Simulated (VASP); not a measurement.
Given:

```xyz
64
Lattice="7.1466 0.0000 0.0000 0.0000 7.1466 0.0000 0.0000 0.0000 7.1466" Properties=species:S:1:pos:R:3 pbc="T T T"
C      3.5733     0.0000     0.0000
C      4.4666     0.8933     0.8933
C      5.3599     1.7866     0.0000
C      6.2532     2.6800     0.8933
C      5.3599     0.0000     1.7866
C      6.2532     0.8933     2.6800
C      0.0000     0.0000     0.0000
C      0.8933     0.8933     0.8933
C      1.7866     1.7866     0.0000
C      2.7073     2.6848     0.8591
C      3.5733     3.5733     0.0000
C      4.4883     4.4181     0.8946
C      5.3599     5.3599     0.0000
C      6.2532     6.2532     0.8933
C      1.7866     0.0000     1.7866
C      2.7141     0.9039     2.6755
C      3.5936     1.8359     1.8003
C      4.4183     2.6439     2.6945
C      5.3103     3.5304     1.7935
C      6.2702     4.5014     2.6554
C      3.5733     0.0000     3.5733
C      4.5162     0.8533     4.4963
C      5.3173     1.7648     3.5318
C      6.2942     2.7022     4.4951
C      5.3599     0.0000     5.3599
C      6.2532     0.8933     6.2532
C      0.0000     3.5733     0.0000
C      0.8933     4.4666     0.8933
C      1.7866     5.3599     0.0000
C      2.6800     6.2532     0.8933
C      0.0000     1.7866     1.7866
C      0.9001     2.6810     2.6806
C      1.7826     3.5777     1.7943
C      2.6334     4.4364     2.6562
C      3.5882     5.4078     1.8083
C      4.4857     6.2510     2.6938
C      0.0000     0.0000     3.5733
C      0.8933     0.8933     4.4666
C      1.7388     1.7477     3.5478
C      2.7155     2.6309     4.4290
C      4.4952     4.4367     4.4608
C      5.3924     5.3553     3.5838
C      6.2532     6.2532     4.4666
C      1.7866     0.0000     5.3599
C      2.6800     0.8933     6.2532
C      3.6136     1.7886     5.4037
C      4.4652     2.6482     6.2206
C      5.3405     3.5471     5.3500
C      6.2532     4.4666     6.2532
C      0.0000     5.3599     1.7866
C      0.8933     6.2532     2.6800
C      0.0000     3.5733     3.5733
C      0.8450     4.5086     4.4411
C      1.7584     5.3474     3.5667
C      2.6487     6.2364     4.4929
C      0.0000     1.7866     5.3599
C      0.8933     2.6800     6.2532
C      1.7414     3.5526     5.3146
C      2.7214     4.4701     6.2554
C      3.6109     5.4007     5.3551
C      4.4666     6.2532     6.2532
C      0.0000     5.3599     5.3599
C      0.8933     6.2532     6.2532
Si     3.5523     3.5773     3.5346
```
Cell charge -1.

Method: PBE GGA, VASP's PBE PAW potentials (set 64) (plane waves; VASP). Run with PREC = Normal, LREAL = Auto, ISYM = 0, NELECT = 257.0, EDIFF = 1E-5, 400 eV cut-off, 1×1×1 Γ-centred mesh, Gaussian smearing of 0.050 eV, potentials C Si. Starting moments (MAGMOM): 64*0.0156. The cell's moment is fixed (NUPDOWN = 1).

The cell is charged, with a uniform compensating background. The supercell is sampled at Γ alone, which is coarse: total energies, pressure and levels can be off, energies of defects by several tenths of an eV.

Question: The ions are relaxed. Predict the relaxed structure.

Answer: 
```xyz
64
Lattice="7.1466 0.0000 0.0000 0.0000 7.1466 0.0000 0.0000 0.0000 7.1466" Properties=species:S:1:pos:R:3 pbc="T T T"
C      3.5740     7.1434     7.1444
C      4.4596     0.8717     0.8795
C      5.3685     1.7836     7.1347
C      6.2709     2.6776     0.8737
C      5.3586     7.1427     1.7861
C      6.2654     0.8719     2.6856
C      0.0010     7.1433     7.1443
C      0.8901     0.8995     0.8875
C      1.7792     1.7837     0.0076
C      2.6740     2.6778     0.8850
C      3.5738     3.5701     7.1444
C      4.4733     4.4626     0.8852
C      5.3682     5.3571     0.0078
C      6.2575     6.2413     0.8875
C      1.7884     7.1441     1.7860
C      2.6804     0.8815     2.6778
C      3.5934     1.7468     1.7545
C      4.5709     2.5652     2.5735
C      5.3924     3.5603     1.7523
C      6.2600     4.4628     2.6714
C      3.5737     7.1430     3.5716
C      4.4669     0.8813     4.4656
C      5.3900     1.7472     3.5517
C      6.2595     2.6782     4.4704
C      5.3591     7.1439     5.3571
C      6.2578     0.8991     6.2548
C      0.0004     3.5706     7.1438
C      0.8764     4.4637     0.8733
C      1.7795     5.3574     7.1341
C      2.6880     6.2691     0.8794
C      0.0101     1.7839     1.7766
C      0.8879     2.6786     2.6712
C      1.7549     3.5806     1.7521
C      2.5753     4.5753     2.5733
C      3.5536     5.3938     1.7549
C      4.4670     6.2584     2.6781
C      0.0011     7.1437     3.5715
C      0.8825     0.8723     4.4569
C      1.7576     1.7475     3.5908
C      2.5765     2.5650     4.5686
C      4.5714     4.5753     4.5687
C      5.3904     5.3936     3.5912
C      6.2659     6.2687     4.4573
C      1.7891     7.1433     5.3564
C      2.6879     0.8718     6.2630
C      3.5543     1.7469     5.3878
C      4.4735     2.6779     6.2570
C      5.3923     3.5806     5.3896
C      6.2710     4.4636     6.2680
C      7.1374     5.3571     1.7766
C      0.8819     6.2689     2.6853
C      0.0005     3.5703     3.5707
C      0.8878     4.4631     4.4702
C      1.7568     5.3938     3.5509
C      2.6804     6.2588     4.4647
C      7.1375     1.7838     5.3653
C      0.8766     2.6779     6.2680
C      1.7553     3.5606     5.3895
C      2.6746     4.4631     6.2570
C      3.5939     5.3938     5.3877
C      4.4598     6.2685     6.2633
C      0.0107     5.3572     5.3653
C      0.8906     6.2417     6.2546
Si     3.5736     3.5709     3.5708
```
Cell charge -1. The cell ends with 1.00 μB, on the first 30 sites 0.00 0.01 0.01 0.01 0.01 0.01 0.00 0.01 0.01 0.01 0.00 0.01 0.01 0.01 0.01 0.01 0.01 0.00 0.00 0.01 0.01 0.01 0.01 0.01 0.01 0.01 0.01 0.01 0.01 0.01 μB.

Question: How much energy does the relaxation gain?

Answer: The energy (σ→0) changes by -91.6 meV/atom, in 15 ionic steps. Part of this comes from undoing the irregular displacements that the atoms around Si have in the starting structure.

The cell is a supercell with a defect, built from C (diamond): Si_C, charge -1. The extra electron isn't bound at the Si atom: its spin is spread thinly over the whole cell, as in a conduction-band state of the host.
